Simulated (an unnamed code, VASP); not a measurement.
**Al9Ni (liquid Al9Ni at 1795 K) in two plane-wave programs**

Aim: how closely do two programs agree when they are given the same cell, functional and k mesh? The cell is taken from a series of runs on this material, whose earlier steps may have relaxed, scaled, displaced or heated it; both programs get it as it stands.

Method: plane waves, with VASP 6.6.1 beside it; PBE, in the unnamed code.

## Step 1: The structure

The cell holds 100 atoms: 90 Al and 10 Ni. Cell: a = 12.363 Å, b = 12.363 Å, c = 12.363 Å, α = 90.0°, β = 90.0°, γ = 90.0°. As first built, before any earlier steps moved the atoms or strained the cell (in the runner's words): 100 atoms (90 Al, 10 Ni) placed at random at 2.65 g/cm^3, melted at 2295 K for 20 ps at fixed volume with the EAM Ni-Al-H potential (Angelo, Moody and Baskes, Modell. Simul. Mater. Sci. Eng. 3, 289 (1995)). Snapshot at the end of a hold of 20 ps at 1795 K and fixed volume.

## Step 2: unnamed code: single point, PBE

The unnamed code runs on its default PAW (the set named soft_2) files.

A single point takes one fixed geometry, so differences don't come from the geometry; what else differs is listed under the comparison.

Input file input.yaml:

```yaml
crystal:
  lattice:
    - [12.3626, 0.0, 0.0]
    - [0.0, 12.3626, 0.0]
    - [0.0, 0.0, 12.3626]
  atoms:
    - { symbol: Al, position: [0.2991, 0.77586, 0.00061] }
    - { symbol: Al, position: [0.13204, 0.4629, 0.15408] }
    - { symbol: Al, position: [0.04098, 0.31026, 0.88083] }
    - { symbol: Al, position: [0.9343, 0.24657, 0.58013] }
    - { symbol: Al, position: [0.39158, 0.314, 0.47487] }
    - { symbol: Al, position: [0.78343, 0.15553, 0.81785] }
    - { symbol: Al, position: [0.20781, 0.42186, 0.55629] }
    - { symbol: Al, position: [0.8843, 0.50494, 0.88094] }
    - { symbol: Al, position: [0.06928, 0.01522, 0.22127] }
    - { symbol: Al, position: [0.98902, 0.85796, 0.78019] }
    - { symbol: Al, position: [0.85747, 0.41757, 0.49814] }
    - { symbol: Al, position: [0.67462, 0.11035, 0.45405] }
    - { symbol: Al, position: [0.58636, 0.83982, 0.73452] }
    - { symbol: Al, position: [0.63452, 0.85259, 0.99918] }
    - { symbol: Al, position: [0.14131, 0.79821, 0.5685] }
    - { symbol: Al, position: [0.3167, 0.48399, 0.33006] }
    - { symbol: Al, position: [0.34308, 0.32544, 0.73744] }
    - { symbol: Al, position: [0.09259, 0.80509, 0.35382] }
    - { symbol: Al, position: [0.58527, 0.15727, 0.26021] }
    - { symbol: Al, position: [0.05996, 0.36497, 0.42452] }
    - { symbol: Al, position: [0.0176, 0.17513, 0.04552] }
    - { symbol: Al, position: [0.21255, 0.04109, 0.37967] }
    - { symbol: Al, position: [0.60525, 0.45404, 0.80859] }
    - { symbol: Al, position: [0.45699, 0.55487, 0.47472] }
    - { symbol: Al, position: [0.79414, 0.00052, 0.96888] }
    - { symbol: Al, position: [0.84525, 0.29344, 0.98017] }
    - { symbol: Al, position: [0.69992, 0.47587, 0.97528] }
    - { symbol: Al, position: [0.86948, 0.24183, 0.33184] }
    - { symbol: Al, position: [0.29368, 0.85725, 0.76618] }
    - { symbol: Al, position: [0.58592, 0.16783, 0.01351] }
[... 64 atom lines left out ...]
    - { symbol: Ni, position: [0.27469, 0.67672, 0.45182], spin: 0.6 }
    - { symbol: Ni, position: [0.37006, 0.09855, 0.94556], spin: 0.6 }
    - { symbol: Ni, position: [0.51582, 0.29935, 0.13279], spin: 0.6 }
    - { symbol: Ni, position: [0.042, 0.15762, 0.37758], spin: 0.6 }
    - { symbol: Ni, position: [0.44319, 0.33668, 0.95968], spin: 0.6 }
    - { symbol: Ni, position: [0.48347, 0.55594, 0.27367], spin: 0.6 }
magnetization:
  spin_polarized: true
kpoints:
  mp_grid: { grid: [2, 2, 2] }
hamiltonian:
  xc: pbe
scf:
  occupations: { method: cold, width: 0.15 }
  lower_state_search: "off"
output:
  forces: true
```

Launch:

```
$ dft run input.yaml --threads 16 --pin off --max-ram 31232MiB --backend cpu --events-out ev --progress --plain --runs-dir out
```

Numbers of over 12 decimals in the logs are rounded to 6 here.

Log:

```text
Engine: dft, aarch64-unknown-linux-gnu
Pseudopotentials: kind: paw
Pseudopotential: Al, paw, valence charge 3, recommended cutoff 420 eV (normal), Al.paw
Pseudopotential: Ni, paw, valence charge 18, recommended cutoff 420 eV (normal), Ni.paw
Functional definition: PBE
  parameter kappa = 0.804
  parameter beta = 0.066725
  exchange = pbe_x(kappa = kappa, mu = beta*pi^2/3)
  correlation = pbe_c(beta = beta)
Crystal: 100 atoms, lattice volume = 1889.424 Å³
Basis set: ecut = 420 eV, 37073 PW (Γ), exchange–correlation on 180×180×180 points (8 copies of the dense FFT grid, shifted against one another)
Bands: 328, of which v1, the nominal top of the filled ones, is band 225 counted from 1 (224 counted from 0)
Symmetry: 1 space group operations
Space group: P1 (ITA 1), of the structure as read, at distance tolerance 1.2e-4 Å
Magnetic group: BNS 1.1 (UNI 1), of the structure as read, at distance tolerance 1.2e-4 Å
k-points: 8
Non-local potential: Al, projectors of the file, l = 0: 2, l = 1: 2, l = 2: 1
Non-local potential: Ni, projectors of the file, l = 0: 3, l = 1: 2, l = 2: 3, l = 3: 1
PAW form: soft (Blöchl's): semilocal exchange-correlation on the pseudo side does not see the compensation charge
PAW one-centre angular grid: Al, 110 points (default); XC on 64 Gauss nodes
PAW one-centre angular grid: Ni, 590 points (default); XC on 64 Gauss nodes
Initial density: superposition of atomic densities (chi_scale 0.1, normalization cell)
Starting moments: Σ|m| = 6 μB on 10 of 100 sites
Initial wavefunctions: pseudopotential atomic-orbital guess
Functional: x = pbe(κ = 0.804, μ = 0.219515), c = pbe(β = 0.066725)
SCF iter   1: F=—  HF=-106768.404843 eV  |F-HF|=—  |Δ(HF+E_count)|=         —  Δρ=5.96e-2 (↑2.75e-2 ↓5.96e-2)  dr2=2.36e2  dr2_m=5.07e0  M=0.639 μB ∫|m|=0.960 μB  β_m=0.30  ethr=3.10e-3  ⟨swp⟩=8.3  Hψ=27153  notcnv=0
preconditioner: auto → Kerker (q_TF=auto, 2.148 Å⁻¹)  [metal: Δε(μ)=0.009 eV  Ē_g=6.355 eV  σ=0.150 eV  W_gap=0.04  n_scr=304 (ndim 8)  ℏωp=16.4 eV  f_vac=0.000  D(μ)=45.05/eV (n_scr^D=256)]
spin=Collinear: Kerker preconditioning applied to the charge; magnetization (m = ρ↑ − ρ↓) channel mixes plain (no charge-response kernel on spin).
SCF iter   2: F=—  HF=-106755.141822 eV  |F-HF|=—  |Δ(HF+E_count)|=    1.33e1  S|Δr|=    0.00e0  Δρ=4.48e-2 (↑4.48e-2 ↓3.62e-2)  dr2=8.64e1  dr2_m=6.56e-1  M=2.251 μB ∫|m|=3.132 μB  β_m=0.30  ethr=3.10e-3  ⟨swp⟩=3.1  Hψ=10291  notcnv=0  defer=1265
SCF iter   3: F=—  HF=-106750.931743 eV  |F-HF|=—  |Δ(HF+E_count)|=    4.21e0  S|Δr|=    0.00e0  Δρ=3.32e-2 (↑1.55e-2 ↓3.32e-2)  dr2=8.45e1  dr2_m=1.85e0  M=0.576 μB ∫|m|=1.088 μB  β_m=0.30  ethr=3.10e-3  ⟨swp⟩=2.7  Hψ=10111  notcnv=0  defer=1231
SCF iter   4: F=—  HF=-106743.789476 eV  |F-HF|=—  |Δ(HF+E_count)|=    7.14e0  S|Δr|=    0.00e0  Δρ=2.61e-2 (↑2.48e-2 ↓2.61e-2)  dr2=4.41e1  dr2_m=4.44e-1  M=1.430 μB ∫|m|=2.067 μB  β_m=0.30  ethr=3.10e-3  ⟨swp⟩=4.9  Hψ=8776  notcnv=0  defer=1228
SCF iter   5: F=—  HF=-106743.132286 eV  |F-HF|=—  |Δ(HF+E_count)|=   6.57e-1  S|Δr|=    0.00e0  Δρ=2.28e-2 (↑2.28e-2 ↓1.87e-2)  dr2=3.34e1  dr2_m=2.49e-1  M=1.281 μB ∫|m|=1.887 μB  β_m=0.30  ethr=3.10e-3  ⟨swp⟩=2.3  Hψ=9683  notcnv=0  defer=1238
SCF iter   6: F=—  HF=-106742.104203 eV  |F-HF|=—  |Δ(HF+E_count)|=    1.03e0  S|Δr|=    0.00e0  Δρ=1.14e-2 (↑1.14e-2 ↓5.99e-3)  dr2=5.56e0  dr2_m=2.73e-1  M=0.879 μB ∫|m|=1.437 μB  β_m=0.30  ethr=3.10e-3  ⟨swp⟩=2.0  Hψ=4656  notcnv=0  defer=1238
SCF iter   7: F=—  HF=-106741.890205 eV  |F-HF|=—  |Δ(HF+E_count)|=   2.14e-1  S|Δr|=    0.00e0  Δρ=5.77e-3 (↑3.16e-3 ↓5.77e-3)  dr2=5.65e-1  dr2_m=2.62e-1  M=0.617 μB ∫|m|=1.094 μB  β_m=0.30  ethr=1.24e-3  ⟨swp⟩=2.1  Hψ=5861  notcnv=0  defer=1235
SCF iter   8: F=—  HF=-106741.880523 eV  |F-HF|=—  |Δ(HF+E_count)|=   9.68e-3  S|Δr|=    0.00e0  Δρ=5.53e-3 (↑5.53e-3 ↓3.30e-3)  dr2=9.83e-1  dr2_m=1.46e-1  M=0.595 μB ∫|m|=1.027 μB  β_m=0.30  ethr=1.26e-4  ⟨swp⟩=2.1  Hψ=6853  notcnv=0  defer=1228
SCF iter   9: F=—  HF=-106741.865672 eV  |F-HF|=—  |Δ(HF+E_count)|=   1.49e-2  S|Δr|=    0.00e0  Δρ=4.14e-3 (↑4.14e-3 ↓3.06e-3)  dr2=5.26e-1  dr2_m=1.12e-1  M=0.482 μB ∫|m|=0.867 μB  β_m=0.30  ethr=1.26e-4  ⟨swp⟩=1.9  Hψ=5304  notcnv=0  defer=1228
SCF iter  10: F=—  HF=-106741.854464 eV  |F-HF|=—  |Δ(HF+E_count)|=   1.12e-2  S|Δr|=    0.00e0  Δρ=2.48e-3 (↑2.18e-3 ↓2.48e-3)  dr2=5.17e-2  dr2_m=8.21e-2  M=0.399 μB ∫|m|=0.736 μB  β_m=0.30  ethr=1.17e-4  ⟨swp⟩=1.7  Hψ=4387  notcnv=0  defer=1228
SCF iter  11: F=—  HF=-106741.859376 eV  |F-HF|=—  |Δ(HF+E_count)|=   4.91e-3  S|Δr|=    0.00e0  Δρ=2.56e-3 (↑1.37e-3 ↓2.56e-3)  dr2=6.25e-2  dr2_m=5.97e-2  M=0.331 μB ∫|m|=0.627 μB  β_m=0.30  ethr=1.15e-5  ⟨swp⟩=2.0  Hψ=4907  notcnv=0  defer=1228
[...]
Free energy (F): -106741.871811 eV
Harris-Foulkes:  -106741.871811 eV  (|F-HF|=1.72e-8)
Internal energy: -106741.872404 eV  (E = F + TS)
E sigma→0 (E₀):  -106741.872008 eV
Entropy (-TS):   0.000593 eV (0.006 meV/atom)
Fermi energy:    6.601181 eV
Step filling:    the computed levels leave a gap of 0.0024 eV = 0.0 smearing widths at the electron count; against every level under it full and every level over it empty, smearing changes F+E_penalty+E_count by -4.264 meV and its σ→0 estimate by -4.462 meV
--- Per-component energies (eV) ---
  E_band       = -4200.438452
  E_kinetic    = 4791.155254
  E_local      = -78684.783930  (includes V_loc(G=0)·N_el)
  E_nonlocal   = 7361.017396
  E_hartree    = 35804.021358
  E_xc         = -4359.502206
  E_vxc        = -3611.575310  (∫ρ·V_xc dr)
  E_paw        = -58404.757918  (= ΣΔE_a)
  E_vpaw       = -5664.273008  (= ΣTr[D̂ρ^β])
  E_aug_tail   = 0.004882  (compensation charges beyond the density's cutoff)
  E_ewald      = -13249.027238
  E_smearing   = 0.000593  (= −TS)
  E_closure    = -0.000000  (closes the sum)
  Σ components = -106741.871811   (vs F -106741.871811, Δ=0.00e0)
--- Forces (eV/Å), atoms counted from 1 ---
  atom   1  Al    -1.37656309    -0.34567650    -0.35417563
  atom   2  Al     2.93618580     0.41352852     0.43237590
  atom   3  Al    -0.29373467     0.03023868     1.15000436
  atom   4  Al    -0.18825534    -0.93470032    -0.43560786
  atom   5  Al    -0.70279778    -0.15155347     0.40418174
  atom   6  Al     0.00727827     0.20989040     0.01999188
  atom   7  Al     1.23445405     0.25780908    -0.54193563
  atom   8  Al     1.01918639     0.92787288     0.49861552
  atom   9  Al    -0.30556091    -0.04189533    -0.19152532
  atom  10  Al     0.49613955    -0.25331640     0.97008169
  atom  11  Al     0.14246975     0.54698403    -0.33142261
  atom  12  Al     1.82185424     0.77187270    -1.95103620
  atom  13  Al     0.49935013    -1.20070759    -0.02765955
  atom  14  Al     0.24151787    -0.55407350     0.14141492
  atom  15  Al     0.47657068     0.88858423     0.79475072
  atom  16  Al    -0.70689522    -0.25258295    -0.34978253
  atom  17  Al    -0.21567707    -0.40816560    -0.28148449
  atom  18  Al    -0.11959503     1.02430184     0.10344348
  atom  19  Al     0.20815787    -0.39917422    -1.02322257
  atom  20  Al    -0.21464864    -0.49401045    -0.74895506
  atom  21  Al     0.79939884     1.78124618     0.64424674
  atom  22  Al    -1.18415970    -0.53043465     0.10462132
  atom  23  Al    -0.13669675    -0.56177268    -1.80490612
  atom  24  Al     0.32173466     1.04747819    -1.37801455
[...]
atom  93  Ni     1.45888949     2.17652086     0.81048083
  atom  94  Ni    -0.56829669     0.43860791    -0.23695445
  atom  95  Ni     0.14662265     0.01001498    -0.80602402
  atom  96  Ni     0.93124258     0.40445753    -0.29132844
  atom  97  Ni     1.15998261     0.47729928     0.90547947
  atom  98  Ni    -0.26077053     0.03953042    -0.50577491
  atom  99  Ni    -0.43268224    -0.08879307    -0.73649098
  atom 100  Ni     0.95087040    -2.17948970    -0.82750771
  max |Σ_I F_I| component: 3.51e-5 eV/Å
```

Run time: 2.4 min. Hardware: 16 threads of Arm Neoverse V2, shared host; peak memory 25 GiB.

## Step 3: VASP: single point, PBE

The same cell, functional, mesh and smearing now go to VASP, with its own data sets.

Lines of VASP's logs that name or quote its potential files are left out.

Input file INCAR:

```
SYSTEM = Al9Ni
PREC = Accurate
ENCUT = 520
EDIFF = 1E-06
NELM = 200
ISMEAR = 1
SIGMA = 0.15
LREAL = Auto
ALGO = Normal
GGA = PE
NBANDS = 255
ISPIN = 2
MAGMOM = 0 -0 -0 -0 -0 0 0 -0 -0 0 -0 0 0 -0 -0 0 -0 0 0 -0 -0 -0 -0 -0 -0 0 -0 -0 -0 0 0 0 -0 -0 -0 -0 0 0 -0 -0 -0 -0 0 -0 -0 -0 -0 -0 -0 -0 -0 -0 -0 -0 0 -0 -0 -0 -0 0 -0 0 -0 -0 -0 -0 -0 -0 -0 -0 -0 -0 -0 -0 0 0 0 -0 -0 -0 -0 -0 0 -0 -0 -0 0 0 0 0 -0 0 0 0 0 -0 -0 0 -0 -0
LASPH = .TRUE.
LMAXMIX = 4
LORBIT = 11
LWAVE = .FALSE.
LCHARG = .FALSE.
ISIF = 2
GGA_COMPAT = .FALSE.
```

Input file POSCAR:

```
Al9Ni
1.0
   12.3626000000      0.0000000000      0.0000000000
    0.0000000000     12.3626000000      0.0000000000
    0.0000000000      0.0000000000     12.3626000000
Al Ni
90 10
Direct
    0.2991000000      0.7758600000      0.0006100000
    0.1320400000      0.4629000000      0.1540800000
    0.0409800000      0.3102600000      0.8808300000
    0.9343000000      0.2465700000      0.5801300000
    0.3915800000      0.3140000000      0.4748700000
    0.7834300000      0.1555300000      0.8178500000
    0.2078100000      0.4218600000      0.5562900000
    0.8843000000      0.5049400000      0.8809400000
    0.0692800000      0.0152200000      0.2212700000
    0.9890200000      0.8579600000      0.7801900000
    0.8574700000      0.4175700000      0.4981400000
    0.6746200000      0.1103500000      0.4540500000
    0.5863600000      0.8398200000      0.7345200000
    0.6345200000      0.8525900000      0.9991800000
    0.1413100000      0.7982100000      0.5685000000
    0.3167000000      0.4839900000      0.3300600000
    0.3430800000      0.3254400000      0.7374400000
    0.0925900000      0.8050900000      0.3538200000
    0.5852700000      0.1572700000      0.2602100000
    0.0599600000      0.3649700000      0.4245200000
    0.0176000000      0.1751300000      0.0455200000
    0.2125500000      0.0410900000      0.3796700000
    0.6052500000      0.4540400000      0.8085900000
    0.4569900000      0.5548700000      0.4747200000
    0.7941400000      0.0005200000      0.9688800000
    0.8452500000      0.2934400000      0.9801700000
    0.6999200000      0.4758700000      0.9752800000
    0.8694800000      0.2418300000      0.3318400000
    0.2936800000      0.8572500000      0.7661800000
    0.5859200000      0.1678300000      0.0135100000
[... 64 atom lines left out ...]
    0.2746900000      0.6767200000      0.4518200000
    0.3700600000      0.0985500000      0.9455600000
    0.5158200000      0.2993500000      0.1327900000
    0.0420000000      0.1576200000      0.3775800000
    0.4431900000      0.3366800000      0.9596800000
    0.4834700000      0.5559400000      0.2736700000
```

Input file KPOINTS:

```
Automatic mesh
0
Gamma
2 2 2
0 0 0
```

PAW data sets: Al and Ni (PBE family, release 64).

Launch:

```
$ export OMP_NUM_THREADS=3
$ mpirun -np 1 vasp_std
```

Log:

```text
[banner, memory and clock lines left out]
running    1 mpi-ranks, on    1 nodes
[...]
Offloading initialized ...    1 GPUs detected
[...]
LDA part: xc-table for (Slater+PW92), standard interpolation
 POSCAR, INCAR and KPOINTS ok, starting setup
[...]
entering main loop
       N       E                     dE             d eps       ncg     rms          rms(c)
DAV:   1     0.135711957609E+04    0.13571E+04   -0.12808E+05  8160   0.122E+03
DAV:   2    -0.222288045091E+03   -0.15794E+04   -0.14849E+04  8384   0.233E+02
DAV:   3    -0.372952135238E+03   -0.15066E+03   -0.13444E+03 10048   0.795E+01
DAV:   4    -0.381912007241E+03   -0.89599E+01   -0.87103E+01 10464   0.186E+01
[...]
DAV:  28    -0.361486991658E+03    0.55122E-05   -0.97349E-06  9904   0.157E-02    0.104E-01
DAV:  29    -0.361486989609E+03    0.20493E-05   -0.62077E-06  6584   0.127E-02    0.691E-02
DAV:  30    -0.361486989073E+03    0.53577E-06   -0.11757E-06  4504   0.473E-03
   1 F= -.36148699E+03 E0= -.36148508E+03  d E =-.572426E-02  mag=     0.0000
```

OUTCAR, selected parts (step 3):

```text
  FREE ENERGIE OF THE ION-ELECTRON SYSTEM (eV)
  ---------------------------------------------------
  free  energy   TOTEN  =      -361.4869890731 eV

  energy  without entropy=     -361.4812648155  energy(sigma->0) =     -361.48508099

 magnetization (x)
# of ion       s       p       d       tot
------------------------------------------
    1        0.000   0.000   0.000   0.000
    2       -0.000  -0.000   0.000  -0.000
    3       -0.000  -0.000   0.000  -0.000
    4       -0.000  -0.000   0.000  -0.000
    5       -0.000  -0.000   0.000  -0.000
    6       -0.000  -0.000   0.000  -0.000
    7       -0.000  -0.000   0.000  -0.000
    8       -0.000  -0.000   0.000  -0.000
    9       -0.000   0.000   0.000   0.000
   10        0.000   0.000   0.000   0.000
   11       -0.000  -0.000   0.000  -0.000
   12       -0.000  -0.000   0.000  -0.000
   13        0.000   0.000   0.000   0.000
[...]
--------------------------------------------------
tot          0.000   0.000  -0.000  -0.000

[... 2 further parts left out ...]
[key lines of the parts left out:]
E-fermi :   6.1414
```

This run allows spin, but its moments start at zero, where symmetry between the spins tends to hold them, although Ni can carry a moment.

## Step 4: Comparison

Known differences besides the potentials themselves: cold smearing in the unnamed code, first-order Methfessel-Paxton in VASP; the data sets hold 450 valence electrons in the unnamed code (on its default PAW (the set named soft_2) files) and 370 in VASP; the cutoff is 420 eV in the unnamed code and 520 eV in VASP (PREC = Accurate, projectors in real space). Total energies have different zeros and are not compared.

Forces on 10 of the 100 atoms, those with the largest forces and the largest differences (eV/Å; atoms numbered as in POSCAR):

```
atom         unnamed x, y, z            VASP x, y, z
 Al2     2.936, 0.414, 0.432     2.931, 0.411, 0.430
Al12    1.822, 0.772, -1.951    1.816, 0.770, -1.943
Al32    -0.130, 0.219, 0.310    -0.126, 0.216, 0.324
Al54     2.455, 4.180, 1.892     2.457, 4.177, 1.893
Al59   -0.542, 0.216, -0.310   -0.539, 0.214, -0.288
Al71  -2.240, -4.260, -1.610  -2.247, -4.260, -1.616
Al77   -0.415, 3.622, -1.352   -0.412, 3.623, -1.353
Al79  -2.028, -1.599, -0.979  -2.025, -1.599, -0.981
Al85   -2.240, -4.298, 1.755   -2.245, -4.300, 1.755
Ni93     1.459, 2.177, 0.810     1.452, 2.158, 0.814
```

The forces differ by 4.9 meV/Å r.m.s., which is 0.5 % of the r.m.s. force of 1.008 eV/Å (both taken over all components). VASP's last cycles still show a density residual of 7e-03, so its state may not be settled.

## Step 5: What came out

```yaml
r_m_s_force_difference_single_point_pbe: 0.49 % of the r.m.s. force
```

**Reading.** The r.m.s. force difference is 0.49 % of the r.m.s. force (single point, PBE), within the 3 % picked in this series as the mark of a large difference. The data sets hold unlike numbers of valence electrons (450 in the unnamed code and 370 in VASP), so part of the differences may come from the potentials. The single point, PBE pair compares unlike magnetic states, so its differences don't measure the programs. Such differences can come from data sets, numerical settings and the points named under the comparisons, not from the functional's error against experiment.

[Lines on the potential files, build, host, timing and source positions are cut from VASP's logs without a mark.]

[Logs are printed without paths, hosts, clocks, repeated set-up lines and the standing remarks that a program may print on its own settings, such as how far it seeks lower states.]

[Hosts, paths, dates, database ids (printed as entryN), source tags and the programs' standing remarks are cut or masked in the printed files.]

[VASP runs that did not converge can be left out without a line of their own.]
